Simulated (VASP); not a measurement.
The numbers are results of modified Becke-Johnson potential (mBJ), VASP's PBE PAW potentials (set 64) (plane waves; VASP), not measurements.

The input files of a VASP run:

**POSCAR**
```
ZnCu2SnS4
1
   -2.7337445076     2.7337445321     5.4671482599
    2.7337445076    -2.7337445321     5.4671482599
    2.7337445321     2.7337445076    -5.4671482599
Zn Cu Sn S
1 2 1 4
Direct
  0.7500000000   0.2500000000   0.5000000000
  1.0000000000   0.0000000000   1.0000000000
  0.2500000000   0.7500000000   0.5000000000
  0.5000000000   0.5000000000   1.0000000000
  0.3637772269   0.3711677036   0.4764791673
  0.6288322964   0.1053114637   0.9926095233
  0.8946885363   0.8872980596   0.5235208327
  0.1127019404   0.6362227731   0.0073904767
```

KPOINTS:
```
kpoints
0
gamma
 4 4 4
```

INCAR:
```
SYSTEM = ZnCu2SnS4
PREC = Accurate
ENCUT = 400
EDIFF = 1E-6
NELM = 200
ALGO = Normal
LREAL = .FALSE.
LASPH = .TRUE.
ISMEAR = 0
SIGMA = 0.05
METAGGA = MBJ
LMIXTAU = .TRUE.
LMAXMIX = 4
LWAVE = .FALSE.
LCHARG = .FALSE.
ISIF = 0
```

File KPOINTS_OPT:
```
k-points along high-symmetry lines
5
Line-mode
Reciprocal
  0.000000   0.000000   0.000000 ! GAMMA
  0.000000   0.000000   0.500000 ! X

  0.000000   0.000000   0.500000 ! X
  0.250000   0.250000   0.250000 ! P

  0.250000   0.250000   0.250000 ! P
  0.000000   0.500000   0.000000 ! N

  0.000000   0.500000   0.000000 ! N
  0.000000   0.000000   0.000000 ! GAMMA

  0.000000   0.000000   0.000000 ! GAMMA
  0.500000   0.500000  -0.500000 ! M

  0.500000   0.500000  -0.500000 ! M
  0.312479   0.687521  -0.312479 ! S

 -0.312479   0.312479   0.312479 ! S_0
  0.000000   0.000000   0.000000 ! GAMMA

  0.000000   0.000000   0.500000 ! X
 -0.124957   0.124957   0.500000 ! R

  0.500000   0.500000  -0.124957 ! G
  0.500000   0.500000  -0.500000 ! M
```

POTCAR, in this order: Zn Cu Sn_d S (PBE.64 set). Program: vasp_std. Read from the step before: WAVECAR.

What VASP printed:

**OSZICAR**
```
       N       E                     dE             d eps       ncg     rms          rms(c)
DAV:   1     0.698656212642E+03    0.69866E+03   -0.72845E+00  2034   0.350E+01    0.101E+01
DAV:   2     0.697786556750E+03   -0.86966E+00   -0.11005E+01  1798   0.576E+01    0.335E+01
DAV:   3     0.696960896260E+03   -0.82566E+00   -0.26360E+00  1621   0.844E+00    0.370E+01
DAV:   4     0.697269224335E+03    0.30833E+00   -0.62742E+00  1825   0.318E+01    0.451E+01
DAV:   5     0.699158699253E+03    0.18895E+01   -0.46658E+00  1830   0.404E+01    0.197E+01
DAV:   6     0.700971071834E+03    0.18124E+01   -0.19296E+00  1567   0.785E+00    0.693E+00
DAV:   7     0.701137357372E+03    0.16629E+00   -0.11240E-01  1446   0.249E+00    0.748E+00
DAV:   8     0.701192133883E+03    0.54777E-01   -0.86756E-03  1632   0.539E-01    0.757E+00
DAV:   9     0.701102984902E+03   -0.89149E-01   -0.14949E-03  1951   0.333E-01    0.808E+00
DAV:  10     0.701835911077E+03    0.73293E+00   -0.17012E-01  1850   0.553E+00    0.552E+00
DAV:  11     0.702910785063E+03    0.10749E+01   -0.38198E-01  1840   0.660E+00    0.307E+00
DAV:  12     0.702958976160E+03    0.48191E-01   -0.61899E-02  1488   0.145E+00    0.331E+00
DAV:  13     0.703138000952E+03    0.17902E+00   -0.66488E-03  1909   0.984E-01    0.286E+00
DAV:  14     0.703101973227E+03   -0.36028E-01   -0.52787E-03  1511   0.830E-01    0.242E+00
DAV:  15     0.703753023850E+03    0.65105E+00   -0.58087E-02  1832   0.312E+00    0.318E+00
DAV:  16     0.703778698967E+03    0.25675E-01   -0.56407E-02  1845   0.263E+00    0.129E+00
DAV:  17     0.703853244532E+03    0.74546E-01   -0.79855E-03  1813   0.528E-01    0.137E+00
DAV:  18     0.703852067051E+03   -0.11775E-02   -0.11877E-03  1912   0.506E-01    0.984E-01
DAV:  19     0.703909040905E+03    0.56974E-01   -0.19739E-02  1882   0.191E+00    0.410E-01
DAV:  20     0.703920491286E+03    0.11450E-01   -0.88326E-03  1781   0.757E-01    0.487E-01
DAV:  21     0.703955889003E+03    0.35398E-01   -0.45383E-04  1432   0.120E-01    0.335E-01
DAV:  22     0.703960206103E+03    0.43171E-02   -0.43229E-05  2018   0.469E-02    0.291E-01
DAV:  23     0.703976970393E+03    0.16764E-01   -0.93900E-05  1547   0.109E-01    0.109E-01
DAV:  24     0.703985168086E+03    0.81977E-02   -0.79253E-05  1715   0.964E-02    0.101E-01
DAV:  25     0.703997210192E+03    0.12042E-01   -0.90561E-05  1848   0.102E-01    0.117E-01
DAV:  26     0.703995537925E+03   -0.16723E-02   -0.20940E-05  1741   0.318E-02    0.930E-02
DAV:  27     0.703994122647E+03   -0.14153E-02   -0.14545E-05  1802   0.584E-02    0.879E-02
DAV:  28     0.703990113295E+03   -0.40094E-02   -0.14953E-05  1693   0.429E-02    0.305E-02
DAV:  29     0.703989024965E+03   -0.10883E-02   -0.15993E-06   750   0.162E-02    0.162E-02
DAV:  30     0.703983184790E+03   -0.58402E-02   -0.52608E-06  1410   0.130E-02    0.988E-03
DAV:  31     0.703984475055E+03    0.12903E-02   -0.14011E-06   733   0.156E-02    0.907E-03
DAV:  32     0.703983382376E+03   -0.10927E-02   -0.50465E-07   674   0.545E-03    0.442E-03
DAV:  33     0.703983549849E+03    0.16747E-03   -0.17019E-07   665   0.403E-03    0.487E-03
DAV:  34     0.703983275721E+03   -0.27413E-03   -0.73103E-08   656   0.233E-03    0.329E-03
DAV:  35     0.703983207546E+03   -0.68175E-04   -0.86804E-08   656   0.496E-03    0.158E-03
DAV:  36     0.703983476617E+03    0.26907E-03   -0.17907E-07   650   0.315E-03    0.834E-04
DAV:  37     0.703983404267E+03   -0.72349E-04   -0.96970E-08   638   0.264E-03    0.157E-03
DAV:  38     0.703983475534E+03    0.71266E-04   -0.26853E-08   638   0.108E-03    0.128E-03
DAV:  39     0.703983440130E+03   -0.35404E-04   -0.60340E-09   629   0.827E-04    0.184E-03
DAV:  40     0.703983433311E+03   -0.68186E-05   -0.20587E-09   629   0.575E-04    0.169E-03
DAV:  41     0.703983444126E+03    0.10815E-04   -0.32719E-09   629   0.607E-04    0.285E-04
DAV:  42     0.703983537412E+03    0.93286E-04   -0.33006E-09   629   0.841E-04    0.662E-04
DAV:  43     0.703983531352E+03   -0.60602E-05   -0.11003E-09   626   0.287E-04    0.364E-04
DAV:  44     0.703983533054E+03    0.17024E-05   -0.45619E-10   620   0.177E-04    0.315E-04
DAV:  45     0.703983529732E+03   -0.33217E-05   -0.17857E-10   620   0.158E-04    0.233E-04
DAV:  46     0.703983528806E+03   -0.92670E-06   -0.33789E-10   620   0.176E-04
   1 F= 0.70398353E+03 E0= 0.70398353E+03  d E =-.481327E-15
       N       E                     dE             ncg
       N       E                     dE             ncg
       N       E                     dE             ncg
       N       E                     dE             ncg
```

**OUTCAR**
```
------------------------ aborting loop because EDIFF is reached ----------------------------------------
  volume of cell :      163.43
      direct lattice vectors                 reciprocal lattice vectors
    -2.733744508  2.733744532  5.467148260     0.000000001  0.182899315  0.091455358
     2.733744508 -2.733744532  5.467148260     0.182899315 -0.000000001  0.091455358
     2.733744532  2.733744508 -5.467148260     0.182899316  0.182899314  0.000000000
 POSITION                                       TOTAL-FORCE (eV/Angst)
 -----------------------------------------------------------------------------------
      0.00000      2.73374      2.73357         0.000000      0.000000      0.000000
      0.00000      0.00000      0.00000         0.000000      0.000000      0.000000
      2.73374     -0.00000      2.73357         0.000000      0.000000      0.000000
      0.00000      0.00000      5.46715         0.000000      0.000000      0.000000
      1.32278      1.28237      1.41307         0.488034      1.215932     -0.466781
      1.28237      4.14471     -1.41307         1.215932     -0.488034      0.466781
      1.41097      1.45138      6.88022        -0.488034     -1.215932     -0.466781
      1.45138     -1.41097      4.05408        -1.215932      0.488034      0.466781
 -----------------------------------------------------------------------------------
    total drift:                               -0.009008     -0.009054      0.005915
  FREE ENERGIE OF THE ION-ELECTRON SYSTEM (eV)
  ---------------------------------------------------
  free  energy   TOTEN  =       703.9835288056 eV

  energy  without entropy=      703.9835288056  energy(sigma->0) =      703.98352881

     CMBJ =    1.0000

     CMBJA=   -0.0120

     CMBJB=    1.0230

     CMBJE=    0.5000

    CMBJ =    1.2740
```
(Selected blocks of OUTCAR.)

File OUTCAR:
```
 val. band max:        5.3405882427   @ k =   0.0000   0.0000   0.0000

 cond. band min:       5.9088206354   @ k =   0.0000   0.0000   0.0000


 Fermi energy:         5.6029956411

 k-point     1 :       0.0000    0.0000    0.0000
  band No.  band energies     occupation
      1     -17.8384      2.00000
      2     -17.8321      2.00000
      3     -17.8317      2.00000
      4     -17.6985      2.00000
      5     -17.6912      2.00000
      6      -9.4294      2.00000
      7      -8.1357      2.00000
      8      -8.1242      2.00000
      9      -8.1242      2.00000
     10      -2.6711      2.00000
     11      -1.8392      2.00000
     12      -1.7744      2.00000
     13      -1.7735      2.00000
     14      -1.6942      2.00000
     15      -1.5803      2.00000
     16      -0.2707      2.00000
     17       0.2932      2.00000
     18       0.2977      2.00000
     19       0.7266      2.00000
     20       0.7285      2.00000
     21       0.8156      2.00000
     22       1.3723      2.00000
     23       1.3723      2.00000
     24       1.9792      2.00000
     25       1.9803      2.00000
     26       2.0149      2.00000
     27       3.6903      2.00000
     28       3.7449      2.00000
     29       3.9637      2.00000
     30       4.1205      2.00000
     31       4.1227      2.00000
     32       4.1350      2.00000
     33       4.3030      2.00000
     34       5.2780      2.00000
     35       5.2794      2.00000
     36       5.3406      2.00000
     37       5.9088      0.00000
     38       7.8175      0.00000
     39       8.7596      0.00000
     40       9.2977      0.00000
     41       9.3079      0.00000
     42      10.7372      0.00000
     43      10.9955      0.00000

 k-point     2 :       0.2500   -0.0000    0.0000
  band No.  band energies     occupation
      1     -17.8385      2.00000
      2     -17.8322      2.00000
      3     -17.8317      2.00000
      4     -17.6983      2.00000
      5     -17.6911      2.00000
...
```

mBJ is a potential without an energy functional, so only the levels count. Unless said otherwise, spin-orbit coupling is left out, though it shifts the bands of the heavy elements here.

The structure comes from a computed database's ZnCu2SnS4 entry (I-4, the kesterite ordering of Cu and Zn). It was relaxed first. The cell's shape comes from a PBE relaxation.
